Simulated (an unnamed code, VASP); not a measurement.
# Two plane-wave programs on TiTeS

The input INCAR:

```
SYSTEM = TiTeS
PREC = Accurate ; ENCUT = 520
EDIFF = 1E-7 ; ISMEAR = 0
SIGMA = 0.05 ; LREAL = .FALSE.
LASPH = .TRUE. ; NELM = 100
ALGO = Fast ; ISIF = 2
LWAVE = .FALSE. ; LCHARG = .FALSE.
LDIPOL = .TRUE. ; IDIPOL = 3
DIPOL = 0.5 0.5 0.398 ; GGA = PE
IVDW = 12 ; NBANDS = 33
```

Contents of KPOINTS:

```
Automatic mesh
0
G
  12 12 1
  0 0 0
```

File POSCAR:

```
TiTeS
1.0
    3.5046557819      0.0000000000      0.0000000000
   -1.7523278910      3.0351209386      0.0000000000
    0.0000000000      0.0000000000     24.0051849864
Ti S Te
2 2 2
Direct
    0.0000000000      0.0000000000      0.2689289903
    0.1666666667      0.6666666667      0.5456438957
    0.3333333333      0.6666666667      0.3229549157
    0.5000000000      1.3333333333      0.5996698211
    0.3333333333      0.6666666667      0.1874595010
    0.5000000000      1.3333333333      0.4641744065
```

Input for the unnamed code:

```yaml
crystal:
  lattice:
    - [3.5046557819, 0.0, 0.0]
    - [-1.752327891, 3.0351209386, 0.0]
    - [0.0, 0.0, 24.0051849864]
  atoms:
    - { symbol: Ti, position: [0.0, 0.0, 0.2689289903] }
    - { symbol: S, position: [0.3333333333, 0.6666666667, 0.3229549157] }
    - { symbol: Te, position: [0.3333333333, 0.6666666667, 0.187459501] }
    - { symbol: Ti, position: [0.1666666667, 0.6666666667, 0.5456438957] }
    - { symbol: S, position: [0.5, 1.3333333333, 0.5996698211] }
    - { symbol: Te, position: [0.5, 1.3333333333, 0.4641744065] }
basis:
  ecutwfc: 420
kpoints:
  mp_grid: { grid: [12, 12, 1] }
hamiltonian:
  xc: pbe
  dispersion: d3bj
scf:
  occupations: { method: gaussian, width: 0.05 }
output:
  forces: true
  eigenvalues: true
efield:
  axis: 3
  dipole_correction: true
  ramp_width: 0.04
```

Alike in both runs: task single point; functional PBE; dispersion D3(BJ); k mesh 12 × 12 × 1; occupations gaussian, width 0.05 eV; no spin polarisation.

|  | VASP | unnamed code |
| --- | --- | --- |
| version | VASP 6.6.1 | unnamed code |
| potentials or method | VASP PAW PBE potentials, release 64 (Ti_sv, S, Te) | scalar-relativistic, plane waves, PAW |
| plane-wave cutoff (eV) | 520 | 420 |
| valence electrons in the cell | 48 | 68 |

The unnamed code gave:

```
gap on the k mesh at the Fermi level (eV) : 0.05
least direct gap on the mesh (eV)         : 0.46
rms of the force components (eV/Å)        : 0.035
```

Task: Estimate VASP's values.

Result: gap on the k mesh at the Fermi level (eV): 0.05; least direct gap on the mesh (eV): 0.46; rms of the force components (eV/Å): 0.036.

With one functional, cell and mesh, what is left measures potentials, basis and numerics. The two sets of potentials don't hold the same shells in valence.

Caveats: spin-orbit coupling is left out, which moves the levels of the heavy elements.

Cost of the runs:

- unnamed code: 83 s of wall time on 1 thread of an Arm Neoverse V1, started by `dft run input.yaml --threads 1 --pin off --max-ram 3072MiB --backend cpu --events-out ev --progress --plain --runs-dir out`.

Each time is that of a single run on a shared host, so it is rough. A time includes anything else that the run computed. The unnamed code was a development build.
